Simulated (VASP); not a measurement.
# YZn (Pm-3m) in VASP: notebook

YZn is run at these levels: PBEsol; tasks: single point.

Program: VASP 6.6.1. These are calculated values, not measurements. Logs are shortened: lines on timing, memory, paths and dates and some standing lists are left out, and cuts for length are marked.

### 1 The cell of the first run

It takes space group Pm-3m (No. 221, cubic). Conventional cell: a = 3.523 Å, b = 3.523 Å, c = 3.523 Å, α = 90.00°, β = 90.00°, γ = 90.00°. Within 4.0 Å of Y (site symmetry m-3m) lie 8 Zn at 3.05 Å and 6 Y at 3.52 Å. Zn (site symmetry m-3m) has 8 Y at 3.05 Å and 6 Zn at 3.52 Å within 4.0 Å.

### 2 Single point, PBEsol

Input file INCAR:

```
SYSTEM = YZn
ALGO     = Normal         ! electronic algorithm
EDIFF    = 1E-6           ! SCF threshold, eV
ENCUT    = 500            ! plane-wave cutoff, eV
GGA      = PS             ! functional
GGA_COMPAT= .False.      
ISIF     = 2              ! what is computed and relaxed
ISMEAR   = 0              ! smearing method
LASPH    = .True.         ! aspherical terms in the spheres
LCHARG   = .True.         ! write CHGCAR
LELF     = .True.         ! ELF
LREAL    = .False.        ! projectors in reciprocal space
LVHAR    = .True.       
LWAVE    = .False.        ! write WAVECAR
NBANDS   = 18             ! bands
NELM     = 120            ! most SCF steps
PREC     = Accurate       ! precision mode
SIGMA    = 0.1            ! smearing width, eV
```

Input file KPOINTS:

```
k-points
0
Gamma
  6 6 6
  0 0 0
```

Input file POSCAR:

```
YZn
1.0
    3.5225959274      0.0000000000      0.0000000000
    0.0000000000      3.5225959274      0.0000000000
    0.0000000000      0.0000000000      3.5225959274
Y Zn
1 1
Direct
    0.0000000000      0.0000000000      0.0000000000
    0.5000000000      0.5000000000      0.5000000000
```

Potentials or basis: VASP PAW PBE potentials, release 64 (Y_sv, Zn).

The run is started by

```
$ cat potpaw_PBE.64/Y_sv/POTCAR potpaw_PBE.64/Zn/POTCAR > POTCAR
$ mpirun -np 1 vasp_std > vasp.out
```

OUTCAR:

```text
SYSTEM = YZn
   EDIFF = 1E-6
   ENCUT = 500
   GGA = PS
   ISIF = 2
   ISMEAR = 0
   LASPH = .True.
   LREAL = .False.
   NELM = 120
   PREC = Accurate

 ion  position               nearest neighbor table
   1  0.000  0.000  0.000-   2 3.05   2 3.05   2 3.05   2 3.05   2 3.05   2 3.05   2 3.05   2 3.05

   2  0.500  0.500  0.500-   1 3.05   1 3.05   1 3.05   1 3.05   1 3.05   1 3.05   1 3.05   1 3.05

  LATTYP: Found a simple cubic cell.
 ALAT       =     3.5225959274

  Lattice vectors:

 A1 = (   3.5225959274,   0.0000000000,   0.0000000000)
 A2 = (   0.0000000000,   3.5225959274,   0.0000000000)
 A3 = (   0.0000000000,   0.0000000000,   3.5225959274)

Analysis of symmetry for initial positions (statically):
=====================================================================
 Subroutine PRICEL returns:
 Original cell was already a primitive cell.

 Routine SETGRP: Setting up the symmetry group for a
 simple cubic supercell.

 Subroutine GETGRP returns: Found 48 space group operations
 (whereof 48 operations were pure point group operations)
 out of a pool of 48 trial point group operations.

The static configuration has the point symmetry O_h .

Analysis of symmetry for dynamics (positions and initial velocities):
=====================================================================
 Subroutine PRICEL returns:
 Original cell was already a primitive cell.

 Routine SETGRP: Setting up the symmetry group for a
 simple cubic supercell.

 Subroutine GETGRP returns: Found 48 space group operations
 (whereof 48 operations were pure point group operations)
 out of a pool of 48 trial point group operations.

The dynamic configuration has the point symmetry O_h .

 Subroutine INISYM returns: Found 48 space group operations
 (whereof 48 operations are pure point group operations),
 and found     1 'primitive' translations

----------------------------------------------------------------------------------------

                                     Primitive cell

  volume of cell :      43.7108

  direct lattice vectors                    reciprocal lattice vectors
     3.522595927  0.000000000  0.000000000     0.283881552  0.000000000  0.000000000
     0.000000000  3.522595927  0.000000000     0.000000000  0.283881552  0.000000000
     0.000000000  0.000000000  3.522595927     0.000000000  0.000000000  0.283881552

  length of vectors
     3.522595927  3.522595927  3.522595927     0.283881552  0.283881552  0.283881552

[... 74 lines left out ...]
   NELM   =    120;   NELMIN=  2; NELMDL= -5     # of ELM steps
   EDIFF  = 0.1E-05   stopping-criterion for ELM
   LREAL  =      F    real-space projection
   EDIFFG = 0.1E-04   stopping-criterion for IOM
   NSW    =      0    number of steps for IOM
   IBRION =     -1    ionic relax: 0-MD 1-quasi-New 2-CG
   NFREE  =      0    steps in history (QN), initial steepest desc. (CG)
   ISIF   =      2    stress and relaxation
   ISYM   =      2    0-nonsym 1-usesym 2-fastsym
   POTIM  = 0.5000    time-step for ionic-motion
   TEBEG  =    0.0;   TEEND  =   0.0 temperature during run
   PSTRESS=    0.0 pullay stress
   NELECT =      23.0000    total number of electrons
   NUPDOWN=      -1.0000    fix difference up-down
   EMIN   =  10.00;   EMAX   =-10.00  energy-range for DOS
   EFERMI =   0.00;   METHOD = LEGACY
   ISMEAR =     0;   SIGMA  =   0.10  broadening in eV -4-tet -1-fermi 0-gaus
   EFERMI_NEDOS =   21; number of points for ismear=-14 and -15
   IALGO  =     38    algorithm
   IMIX   =      4    mixing-type and parameters
     AMIX     =   0.40;   BMIX     =  1.00
     AMIX_MAG =   1.60;   BMIX_MAG =  1.00
  volume/ion in A,a.u.               =      21.86       147.49
  Fermi-wavevector in a.u.,A,eV,Ry     =   1.321665  2.497584 23.766623  1.746798
  Thomas-Fermi vector in A             =   2.451402
   LORBIT       =      0    0 simple, 1 ext, 2 COOP (PROOUT), +10 PAW based schemes
   GGA     = PS    functional components
   LHFCALC =     F    Hartree Fock is set to
   AEXX    =    0.0000 exact exchange contribution
   IVDW    =     0    specifies the selected vdW correction
   LEPSILON=     F    determine dielectric tensor
   LRPA    =     F    only Hartree local field effects (RPA)
 non-spin polarized calculation
 Gauss-broadening in eV      SIGMA  =   0.10
  energy-cutoff  :      500.00
  volume of cell :       43.71
 maximum number of plane-waves:      1141
 NGX is ok and might be reduce to    28
   NGX = 13   NGY = 13   NGZ = 13

 number of electron      23.0000026 magnetization

 Free energy of the ion-electron system (eV)
  ---------------------------------------------------
  ext. energy  EPLUGINS =         0.00000000
  ---------------------------------------------------
  free energy    TOTEN  =        -9.14555882 eV

  energy without entropy =       -9.13554241  energy(sigma->0) =       -9.14055062

 E-fermi :   3.2887     XC(G=0): -10.6741

 val. band max:        3.2173629564   @ k =   0.1667   0.1667   0.0000
 cond. band min:       3.2965719672   @ k =   0.1667   0.0000   0.0000
 fundamental gap:      0.0792090108
 Fermi energy:         3.2887188466

 k-point     1 :       0.0000    0.0000    0.0000
  band No.  band energies     occupation
      1     -39.2450      2.00000
      2     -19.1107      2.00000
      3     -19.1107      2.00000
      4     -19.1107      2.00000
      5      -3.9193      2.00000
      6      -3.8652      2.00000
[... 397 lines left out ...]
      5      -3.7479      2.00000
      6      -3.7479      2.00000
[... 10 lines left out ...]
     17       9.2550      0.00000
     18       9.2550      0.00000

------------------------ aborting loop because EDIFF is reached ----------------------------------------

  FORCE on cell =-STRESS in cart. coord.  units (eV):
  Direction    XX          YY          ZZ          XY          YZ          ZX
  --------------------------------------------------------------------------------------
  -------------------------------------------------------------------------------------
  Total       -0.0046483     -0.0046483     -0.0046483     -0.0000000      0.0000000     -0.0000000
  in kB       -0.1703806     -0.1703806     -0.1703806     -0.0000000      0.0000000     -0.0000000
  external PRESSURE =      -0.1703806 kB  Pullay stress =       0.0000000 kB

 VOLUME and BASIS-vectors are now :
 -----------------------------------------------------------------------------
  energy-cutoff  :      500.00
  volume of cell :       43.71
      direct lattice vectors                 reciprocal lattice vectors
     3.522595927  0.000000000  0.000000000     0.283881552  0.000000000  0.000000000
     0.000000000  3.522595927  0.000000000     0.000000000  0.283881552  0.000000000
     0.000000000  0.000000000  3.522595927     0.000000000  0.000000000  0.283881552

 POSITION                                       TOTAL-FORCE (eV/Angst)
 -----------------------------------------------------------------------------------
      0.00000      0.00000      0.00000         0.000000      0.000000      0.000000
      1.76130      1.76130      1.76130         0.000000      0.000000      0.000000
 -----------------------------------------------------------------------------------
    total drift:                                0.000000      0.000000      0.000000

  FREE ENERGIE OF THE ION-ELECTRON SYSTEM (eV)
  ---------------------------------------------------
  free  energy   TOTEN  =        -9.1455588218 eV

  energy  without entropy=       -9.1355424122  energy(sigma->0) =       -9.14055062
```

stdout:

```text
POSCAR found type information on POSCAR Y Zn
 POSCAR found :  2 types and       2 ions
 scaLAPACK will be used
 -----------------------------------------------------------------------------
|                                                                             |
|                                                                             |
|     You enforced a specific xc type in the INCAR file but a different       |
|     I HOPE YOU KNOW WHAT YOU ARE DOING!                                     |
|                                                                             |
 -----------------------------------------------------------------------------

 LDA part: xc-table for (Slater+PW92), standard interpolation
 POSCAR, INCAR and KPOINTS ok, starting setup
 FFT: planning ... GRIDC
 FFT: planning ... GRID_SOFT
 FFT: planning ... GRID
 WAVECAR not read
 entering main loop
```

Wall time 22 s (1 thread of Intel Xeon Platinum 8375C at 2.90GHz (Ice Lake), shared host); peak memory 0.17 GiB.

Results:

```
Free energy            : -9.1456 eV
Pressure               : 0.0 GPa
Band gap on the k mesh : zero (an odd number of electrons rules out a gap without spin polarisation)
```

Caveat: the PAW data sets were made with another functional, which shifts forces and pressure a little.

### 3 Single point, PBEsol

This run uses another cell than the first one, of 21.53 Å³/atom.

Input file INCAR:

```
  ALGO = Normal
  EDIFF = 1E-6
  ENCUT = 500
  GGA = PS
  GGA_COMPAT = False
  ISIF = 2
  ISMEAR = 0
  LASPH = True
  LCHARG = False
  LREAL = False
  LWAVE = False
  NBANDS = 18
  NELM = 120
  PREC = Accurate
  SIGMA = 0.1
```

Input file KPOINTS:

```
k-points
0
Gamma
  6 6 6
```

Input file POSCAR:

```
YZn
1.0
    3.5048941415      0.0000000000      0.0000000000
    0.0000000000      3.5048941415      0.0000000000
    0.0000000000      0.0000000000      3.5048941415
Y Zn
1 1
Direct
    0.0000000000      0.0000000000      0.0000000000
    0.5000000000      0.5000000000      0.5000000000
```

Potentials or basis: VASP PAW PBE potentials, release 64 (Y_sv, Zn).

The run is started by

```
$ cat potpaw_PBE.64/Y_sv/POTCAR potpaw_PBE.64/Zn/POTCAR > POTCAR
$ mpirun -np 1 vasp_std > vasp.out
```

It took 19 s on 1 thread of Intel Xeon Platinum 8375C at 2.90GHz (Ice Lake), shared host; peak memory 0.18 GiB.

It converged, with:

* Free energy: -9.1434 eV
* Pressure: 1.0 GPa
* Band gap on the k mesh: zero (an odd number of electrons rules out a gap without spin polarisation)

Levels at points of the mesh, in eV from the Fermi level:
| k point | band 9 | band 10 | band 11 | band 12 | band 13 | band 14 | band 15 | band 16 |
| --- | --- | --- | --- | --- | --- | --- | --- | --- |
| (0.00, 0.00, 0.00) | -6.96 | -6.96 | -0.10 | -0.10 | 4.50 | 4.50 | 4.50 | 4.89 |
| (0.50, 0.00, 0.00) | -6.94 | -4.11 | -3.51 | 0.35 | 1.43 | 1.43 | 4.63 | 5.95 |
| (0.50, 0.50, 0.00) | -6.81 | -4.09 | -0.14 | -0.14 | 0.18 | 2.92 | 2.92 | 5.92 |
| (0.50, 0.50, 0.50) | -6.80 | -2.05 | -2.05 | -2.05 | -0.39 | 5.52 | 5.52 | 5.52 |

Caveat: the PAW data sets were made with another functional, which shifts forces and pressure a little.

### 4 Single point, PBEsol

Input file INCAR:

```
ALGO = Normal
EDIFF = 1E-6
ENCUT = 500
GGA = PS
GGA_COMPAT = False
ISIF = 2
ISMEAR = 0
LASPH = True
LCHARG = False
LREAL = False
LWAVE = False
NBANDS = 18
NELM = 120
PREC = Accurate
SIGMA = 0.1
```

KPOINTS is that of step 3.

Input file POSCAR:

```
YZn
1.0
    3.5225959274      0.0000000000      0.0000000000
    0.0000000000      3.5225959274      0.0000000000
    0.0000000000      0.0000000000      3.5225959274
Y Zn
1 1
Direct
    0.0000000000      0.0000000000      0.0000000000
    0.5000000000      0.5000000000      0.5000000000
```

The run is started by

```
$ cat potpaw_PBE.64/Y_sv/POTCAR potpaw_PBE.64/Zn/POTCAR > POTCAR
$ mpirun -np 1 vasp_std > vasp.out
```

It took 18 s on 1 thread of Intel Xeon Platinum 8375C at 2.90GHz (Ice Lake), shared host; peak memory 0.18 GiB.

The run converged. Its results:

* Free energy: -9.1456 eV
* Pressure: 0.0 GPa
* Band gap on the k mesh: zero (an odd number of electrons rules out a gap without spin polarisation)

Levels at points of the mesh, in eV from the Fermi level:
```tsv
k point	band 10	band 11	band 12	band 13	band 14	band 15
(0.00, 0.00, 0.00)	-6.94	-0.09	-0.09	4.43	4.43	4.43
(0.50, 0.00, 0.00)	-4.11	-3.49	0.36	1.42	1.42	4.56
(0.50, 0.50, 0.00)	-4.06	-0.15	-0.15	0.17	2.88	2.88
(0.50, 0.50, 0.50)	-2.01	-2.01	-2.01	-0.42	5.42	5.42
```

Caveat: the PAW data sets were made with another functional, which shifts forces and pressure a little.

### 5 Single point, PBEsol

This run uses another cell than the first one, of 22.18 Å³/atom.

Input file INCAR:

```
SYSTEM = YZn
ALGO = Normal
EDIFF = 1E-6
ENCUT = 500
GGA = PS
GGA_COMPAT = .False.
ISIF = 2
ISMEAR = 0
LASPH = .True.
LCHARG = .False.
LREAL = .False.
LWAVE = .False.
NBANDS = 18
NELM = 120
PREC = Accurate
SIGMA = 0.1
```

Input file KPOINTS:

```
k-points
0
Gamma
  6 6 6
  0 0 0
```

Input file POSCAR:

```
YZn
1.0
    3.5401215687      0.0000000000      0.0000000000
    0.0000000000      3.5401215687      0.0000000000
    0.0000000000      0.0000000000      3.5401215687
Y Zn
1 1
Direct
    0.0000000000      0.0000000000      0.0000000000
    0.5000000000      0.5000000000      0.5000000000
```

The run is started by

```
$ cat potpaw_PBE.64/Y_sv/POTCAR potpaw_PBE.64/Zn/POTCAR > POTCAR
$ mpirun -np 1 vasp_std > vasp.out
```

It took 18 s on 1 thread of Intel Xeon Platinum 8375C at 2.90GHz (Ice Lake), shared host; peak memory 0.18 GiB.

It converged, with:

| Item | Value |
| --- | --- |
| Free energy | -9.1436 eV |
| Pressure | -1.0 GPa |
| Band gap on the k mesh | zero (an odd number of electrons rules out a gap without spin polarisation) |

Levels at points of the mesh, in eV from the Fermi level:
| k point | band 8 | band 9 | band 10 | band 11 | band 12 | band 13 | band 14 | band 15 | band 16 | band 17 |
| --- | --- | --- | --- | --- | --- | --- | --- | --- | --- | --- |
| (0.00, 0.00, 0.00) | -6.92 | -6.92 | -6.92 | -0.08 | -0.08 | 4.36 | 4.36 | 4.36 | 4.77 | 4.77 |
| (0.50, 0.00, 0.00) | -6.94 | -6.90 | -4.10 | -3.46 | 0.37 | 1.41 | 1.41 | 4.49 | 5.75 | 7.84 |
| (0.50, 0.50, 0.00) | -7.01 | -6.77 | -4.02 | -0.17 | -0.17 | 0.15 | 2.84 | 2.84 | 5.72 | 6.49 |
| (0.50, 0.50, 0.50) | -6.77 | -6.77 | -1.96 | -1.96 | -1.96 | -0.45 | 5.32 | 5.32 | 5.32 | 5.87 |

Caveat: the PAW data sets were made with another functional, which shifts forces and pressure a little.

### 6 Summary

```csv
cell,gap on the mesh (eV),pressure (GPa)
"a = 3.523 Å, 2 atoms",none,0.0
"a = 3.505 Å, 2 atoms",none,1.0
"a = 3.540 Å, 2 atoms",none,-1.0
```

Alike in all rows: task single point; level PBEsol; potentials or basis VASP PAW PBE potentials, release 64 (Y_sv, Zn); no spin polarisation; k mesh 6 × 6 × 6; cutoff (eV) 500; smearing gaussian 0.1 eV.

Caveats: the PAW data sets were made with another functional, which shifts forces and pressure a little.

Absolute energies hang on the potentials; compare differences alone.
